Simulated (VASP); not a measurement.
VASP input:

**POSCAR**
```
K2S
1
    0.0000000000     3.7050000000     3.7050000000
    3.7050000000     0.0000000000     3.7050000000
    3.7050000000     3.7050000000     0.0000000000
K S
2 1
Direct
  0.2405533063   0.2594466937   0.2729419703
  0.7500000000   0.7500000000   0.7500000000
  0.0000000000   0.0000000000   0.0000000000
```

**KPOINTS**
```
Automatic mesh
0
Gamma
4 4 4
0 0 0
```

**INCAR**
```
SYSTEM = K2S
PREC = Accurate
ENCUT = 400
EDIFF = 1E-6
NELM = 100
ALGO = Normal
LREAL = .FALSE.
LASPH = .TRUE.
ISMEAR = 0
SIGMA = 0.05
GGA = PE
LWAVE = .FALSE.
LCHARG = .FALSE.
ISIF = 3
IBRION = 3
NSW = 40
EDIFFG = -0.01
POTIM = 3.0
```

POTCAR, in this order: K_sv S (PBE.64 set). Program: vasp_std.

### Question
Does this input run properly? What does VASP do?

### Answer
There is a fault: POTIM is too large for the ionic optimiser. VASP stops with an error: Orbital orthonormalization failed in the inversion of matrix LAPACK: Routine ZPOTRF failed! kpoint: 1 spin: 1 Possible solutions for this issue are: - Please check whether the atoms are too close to each other. - Decreasing POTIM might help during relaxations or MDs. - Deleting CHGCAR or WAVECAR if incompatible with the structure. - Try calculating without symmetrizing (ISYM = 0 or ISYM = -1). ----> I REFUSE TO CONTINUE WITH THIS SICK JOB ... BYE!!! <----

File standard output:
```
...
DAV:  86     0.244779370971E+03   -0.44003E+00   -0.19166E-01  1648   0.126E+00    0.120E+01
DAV:  87     0.244520295318E+03   -0.25908E+00   -0.58931E-01  1720   0.190E+00    0.158E+01
DAV:  88     0.244612594972E+03    0.92300E-01   -0.88282E-02  1552   0.707E-01    0.133E+01
DAV:  89     0.244522888382E+03   -0.89707E-01   -0.60869E-02  1728   0.631E-01    0.144E+01
DAV:  90     0.244451673548E+03   -0.71215E-01   -0.74874E-02  1304   0.760E-01    0.166E+01
DAV:  91     0.244551604433E+03    0.99931E-01   -0.64680E-02  1616   0.660E-01    0.185E+01
DAV:  92     0.244481191076E+03   -0.70413E-01   -0.19378E-01  1584   0.304E-01    0.229E+01
DAV:  93     0.244488552734E+03    0.73617E-02   -0.13568E-01  1152   0.492E-01    0.198E+01
DAV:  94     0.244508563284E+03    0.20011E-01   -0.33339E-02  1152   0.386E-01    0.209E+01
DAV:  95     0.244496655141E+03   -0.11908E-01   -0.84625E-03  1472   0.215E-01    0.205E+01
DAV:  96     0.244478295826E+03   -0.18359E-01   -0.10992E-01  1408   0.222E-01    0.242E+01
DAV:  97     0.244438391088E+03   -0.39905E-01   -0.37037E+00  1344   0.122E+00    0.201E+01
DAV:  98     0.244517213355E+03    0.78822E-01   -0.39230E-02  1184   0.648E-01    0.176E+01
DAV:  99     0.244507695207E+03   -0.95181E-02   -0.46676E-02  1152   0.430E-01    0.166E+01
DAV: 100     0.244522380229E+03    0.14685E-01   -0.10148E+00  1184   0.132E+00

 -----------------------------------------------------------------------------
|                                                                             |
|           W    W    AA    RRRRR   N    N  II  N    N   GGGG   !!!           |
|           W    W   A  A   R    R  NN   N  II  NN   N  G    G  !!!           |
|           W    W  A    A  R    R  N N  N  II  N N  N  G       !!!           |
|           W WW W  AAAAAA  RRRRR   N  N N  II  N  N N  G  GGG   !            |
|           WW  WW  A    A  R   R   N   NN  II  N   NN  G    G                |
|           W    W  A    A  R    R  N    N  II  N    N   GGGG   !!!           |
|                                                                             |
|     The electronic self-consistency was not achieved in the given           |
|     number of steps (NELM). The forces and other quantities evaluated       |
|     might not be reliable so examine the results carefully. If you find     |
|     spurious results, we suggest increasing NELM, if you were close to      |
|     convergence or switching to a different ALGO or adjusting the           |
|     density mixing parameters otherwise.                                    |
|                                                                             |
 -----------------------------------------------------------------------------

   4 F= 0.24452238E+03 E0= 0.24454502E+03  d E =0.250094E+03
 -6.071532165918825E-018
 bond charge predicted

 -----------------------------------------------------------------------------
|                                                                             |
|     EEEEEEE  RRRRRR   RRRRRR   OOOOOOO  RRRRRR      ###     ###     ###     |
|     E        R     R  R     R  O     O  R     R     ###     ###     ###     |
|     E        R     R  R     R  O     O  R     R     ###     ###     ###     |
|     EEEEE    RRRRRR   RRRRRR   O     O  RRRRRR       #       #       #      |
|     E        R   R    R   R    O     O  R   R                               |
|     E        R    R   R    R   O     O  R    R      ###     ###     ###     |
|     EEEEEEE  R     R  R     R  OOOOOOO  R     R     ###     ###     ###     |
|                                                                             |
|     Orbital orthonormalization failed in the inversion of matrix            |
|     LAPACK: Routine ZPOTRF failed! kpoint: 1 spin: 1                        |
|                                                                             |
|     Possible solutions for this issue are:                                  |
|     - Please check whether the atoms are too close to each other.           |
|     - Decreasing POTIM might help during relaxations or MDs.                |
|     - Deleting CHGCAR or WAVECAR if incompatible with the structure.        |
|     - Try calculating without symmetrizing (ISYM = 0 or ISYM = -1).         |
|                                                                             |
|       ---->  I REFUSE TO CONTINUE WITH THIS SICK JOB ... BYE!!! <----       |
|                                                                             |
 -----------------------------------------------------------------------------
```

To mend it, set IBRION = 2, remove POTIM.

The mended run (PBE GGA, plane waves, VASP's PBE PAW potentials (set 64)) converges, and its OSZICAR ends with
```
  12 F= -.94202545E+01 E0= -.94202545E+01  d E =-.997230E-04
```

The compound is K2S in the antifluorite structure. In the starting cell atoms are displaced from their ideal sites.
